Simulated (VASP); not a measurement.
Input:

```
CELL_PARAMETERS angstrom
      0.00000     2.97178     2.97178
      2.97178     0.00000     2.97178
      2.97178     2.97178     0.00000
ATOMIC_POSITIONS crystal
  Ca 0.00000 0.00000 0.00000
  Se 0.50000 0.50000 0.50000
```

Computed with r2SCAN meta-GGA, VASP's PBE PAW potentials (set 64) (plane waves; VASP 6.6.1). Numerical set-up: 520 eV cut-off, 9×9×9 Γ-centred mesh, tetrahedra with Blöchl corrections, potentials Ca_sv Se.

Task: The job: CaSe (rock salt), 2 atoms, r2SCAN, static run, 520 eV, 9×9×9 Γ-centred mesh, followed in the same run by bands along a high-symmetry path (six segments of 10 k-points). Roughly how much core time does it take on a busy server core?

Result: About 2 core-minutes (one run on a shared machine, a rough figure). It had 35 irreducible k-points, 12 bands, up to 1427 plane waves and 18 electronic steps.

The compound is CaSe in the rock salt structure. It was relaxed first.
